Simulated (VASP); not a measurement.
All values below come from PBEsol GGA, VASP's PBE PAW potentials (set 64) (plane waves; VASP 6.6.1).

The input files of a VASP run:

**INCAR**
```
SYSTEM = Co2Si
PREC = Accurate; ENCUT = 400; LREAL = .FALSE.
LASPH = .TRUE.; ICHARG = 11
EDIFF = 1E-7; NELM = 100; ALGO = Normal
LMAXMIX = 4
ISMEAR = 0; SIGMA = 0.05
GGA = PS
MAGMOM = ...
ISPIN = 2
LWAVE = .FALSE.; LCHARG = .FALSE.; LORBIT = 11
```

POSCAR:
```
Co2Si
1
    3.6710455373     0.0000000000     0.0000000000
    0.0000000000     4.8012914230     0.0000000000
    0.0000000000     0.0000000000     6.9664944785
Co Si
8 4
Direct
  0.2500000000   0.5377985009   0.7807026695
  0.2500000000   0.0377985009   0.7192973305
  0.7500000000   0.4622014991   0.2192973305
  0.7500000000   0.9622014991   0.2807026695
  0.2500000000   0.1739638476   0.0649673165
  0.2500000000   0.6739638476   0.4350326835
  0.7500000000   0.8260361524   0.9350326835
  0.7500000000   0.3260361524   0.5649673165
  0.2500000000   0.7000137010   0.1050603697
  0.2500000000   0.2000137010   0.3949396303
  0.7500000000   0.2999862990   0.8949396303
  0.7500000000   0.7999862990   0.6050603697
```

KPOINTS:
```
k-points along high-symmetry lines
7
Line-mode
Reciprocal
  0.000000   0.000000   0.000000 ! GAMMA
  0.000000   0.500000   0.000000 ! X

  0.000000   0.500000   0.000000 ! X
 -0.500000   0.500000   0.000000 ! S

 -0.500000   0.500000   0.000000 ! S
 -0.500000   0.000000   0.000000 ! Y

 -0.500000   0.000000   0.000000 ! Y
  0.000000   0.000000   0.000000 ! GAMMA

  0.000000   0.000000   0.000000 ! GAMMA
  0.000000   0.000000   0.500000 ! Z

  0.000000   0.000000   0.500000 ! Z
  0.000000   0.500000   0.500000 ! U

  0.000000   0.500000   0.500000 ! U
 -0.500000   0.500000   0.500000 ! R

 -0.500000   0.500000   0.500000 ! R
 -0.500000   0.000000   0.500000 ! T

 -0.500000   0.000000   0.500000 ! T
  0.000000   0.000000   0.500000 ! Z

  0.000000   0.500000   0.000000 ! X
  0.000000   0.500000   0.500000 ! U

 -0.500000   0.000000   0.000000 ! Y
 -0.500000   0.000000   0.500000 ! T

 -0.500000   0.500000   0.000000 ! S
 -0.500000   0.500000   0.500000 ! R
```

POTCAR, in this order: Co Si (PBE.64 set). Program: vasp_std. Read from the step before: CHGCAR.

Output of the run:

File OSZICAR:
```
       N       E                     dE             d eps       ncg     rms          rms(c)
DAV:   1     0.587822231382E+03    0.58782E+03   -0.32197E+04 17808   0.173E+03
DAV:   2    -0.343262167522E+02   -0.62215E+03   -0.60604E+03 17808   0.399E+02
DAV:   3    -0.893011197421E+02   -0.54975E+02   -0.50853E+02 18734   0.145E+02
DAV:   4    -0.917585635261E+02   -0.24574E+01   -0.24202E+01 20152   0.302E+01
DAV:   5    -0.918517704914E+02   -0.93207E-01   -0.93121E-01 22009   0.500E+00
DAV:   6    -0.918570999219E+02   -0.53294E-02   -0.53290E-02 26052   0.109E+00
DAV:   7    -0.918571833942E+02   -0.83472E-04   -0.83471E-04 25027   0.125E-01
DAV:   8    -0.918571849564E+02   -0.15622E-05   -0.15613E-05 25867   0.189E-02
DAV:   9    -0.918571849878E+02   -0.31447E-07   -0.31118E-07 15618   0.294E-03
   1 F= -.91857185E+02 E0= -.91848925E+02  d E =-.165193E-01  mag=     1.6576
```

### OUTCAR
```



 magnetization (x)

# of ion       s       p       d       tot
------------------------------------------
    1       -0.001  -0.005   0.283   0.277
    2       -0.001  -0.005   0.283   0.277
    3       -0.001  -0.005   0.283   0.277
    4       -0.001  -0.005   0.283   0.277
    5       -0.002  -0.007   0.191   0.181
    6       -0.002  -0.007   0.191   0.181
    7       -0.002  -0.007   0.191   0.181
    8       -0.002  -0.007   0.191   0.181
    9       -0.002  -0.010   0.000  -0.012
   10       -0.002  -0.010   0.000  -0.012
   11       -0.002  -0.010   0.000  -0.012
   12       -0.002  -0.010   0.000  -0.012
--------------------------------------------------
tot         -0.022  -0.088   1.895   1.785
```
(Selected blocks of OUTCAR.)

File OUTCAR:
```
 val. band max:       12.0070464945   @ k =  -0.5000   0.0833   0.0000

 cond. band min:      12.0091448484   @ k =   0.0000   0.0000   0.5000



 spin component 1

 k-point     1 :       0.0000    0.0000    0.0000
  band No.  band energies     occupation
      1      -0.5759      1.00000
      2       1.9287      1.00000
      3       2.2945      1.00000
      4       4.2986      1.00000
      5       5.7483      1.00000
      6       5.9629      1.00000
      7       6.8718      1.00000
      8       6.9954      1.00000
      9       7.3161      1.00000
     10       7.6616      1.00000
     11       7.7467      1.00000
     12       7.9815      1.00000
     13       8.1733      1.00000
     14       8.2953      1.00000
     15       8.3389      1.00000
     16       8.4633      1.00000
     17       8.6233      1.00000
     18       8.8192      1.00000
     19       8.9571      1.00000
     20       9.1313      1.00000
     21       9.2957      1.00000
     22       9.3157      1.00000
     23       9.6150      1.00000
     24       9.7839      1.00000
     25      10.1678      1.00000
     26      10.1801      1.00000
     27      10.2639      1.00000
     28      10.3169      1.00000
     29      10.4882      1.00000
     30      10.5501      1.00000
     31      10.6375      1.00000
     32      10.8442      1.00000
     33      10.8634      1.00000
     34      10.9048      1.00000
     35      10.9565      1.00000
     36      11.1071      1.00000
     37      11.1895      1.00000
     38      11.1975      1.00000
     39      11.2791      1.00000
     40      11.5816      1.00000
     41      11.6072      1.00000
     42      11.6208      1.00000
     43      11.7746      1.00000
     44      11.8483      1.00000
     45      11.9474      0.95666
     46      11.9814      0.77370
     47      12.4373      0.00000
     48      12.9009      0.00000
     49      13.7303      0.00000
     50      14.1050      0.00000
...
```

The density is held fixed in this step, so its total energy and stress have no physical meaning.

The compound is Co2Si in the sg62 structure. The run started spin-polarised and ended as a ferromagnetic metal, with all Co moments parallel. It was relaxed first, which changed the volume by -6 %.
